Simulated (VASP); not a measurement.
# YN (space group Fm-3m): computed properties

The numbers are results of PBEsol GGA, VASP's PBE PAW potentials (set 64) (plane waves; VASP), not measurements.

```json
{
  "space_group": "Fm-3m (225)",
  "cell": "a = b = c = 4.8557 Å, α = β = γ = 90.00°",
  "volume_per_atom": "14.31 Å³/atom",
  "band gap (over mesh and band path)": "0.07 eV",
  "smallest direct gap (over mesh and band path)": "0.44 eV",
  "band_edge_character_without_spin_orbit_coupling": "indirect, Γ to X",
  "band_gap_with_spin_orbit_coupling": "0.05 eV",
  "density": "5.97 g/cm³",
  "optical Γ-point spectrum": "177 (×3) cm⁻¹"
}
```

Space group Fm-3m (No. 225); a = 4.856 Å, b = 4.856 Å, c = 4.856 Å, α = 90.00°, β = 90.00°, γ = 90.00°

```json
[
 {"atom": "N", "site": "4a", "symmetry": "m-3m", "x": "0.0000", "y": "0.0000", "z": "0.0000"},
 {"atom": "Y", "site": "4b", "symmetry": "m-3m", "x": "0.5000", "y": "0.5000", "z": "0.5000"}
]
```
(The calculation used a cell of 2 atoms; values per cell refer to that cell.)

The structure comes from a measured YN entry (Fm-3m) of the Crystallography Open Database, whose conditions weren't checked. It was relaxed first. Symmetry was kept, so distortions that lower it aren't found.
